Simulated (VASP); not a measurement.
Given:

```
CELL_PARAMETERS angstrom
      0.00000     2.17609     2.20923
      2.20923     0.00000     2.20923
      2.20923     2.17609     0.00000
ATOMIC_POSITIONS crystal
  Nb 0.00000 0.00000 0.00000
  N  0.50000 0.50000 0.50000
```

Computed with PBE GGA, VASP's PBE PAW potentials (set 64) (plane waves; VASP). Settings: 600 eV cut-off, 14×14×14 Γ-centred mesh, first-order Methfessel-Paxton smearing of 0.10 eV, potentials Nb_sv N.

Q: What does the run give for the energy per atom (σ→0), pressure, band gap (on the k-mesh) with the smallest direct gap where there is one?

A: 
The band gap (on the k-mesh) is none (metal, semimetal or under 0.01 eV), the energy per atom (σ→0) is -10.263 eV/atom and the pressure comes out as 4.92 GPa.

Only differences to runs with the same potentials and settings are physical.

The compound is NbN in the rock salt structure, the cubic δ form, which competes with hexagonal ones. This cell was strained or had an atom moved on purpose. VASP warned that the highest band is occupied, so more bands are needed.
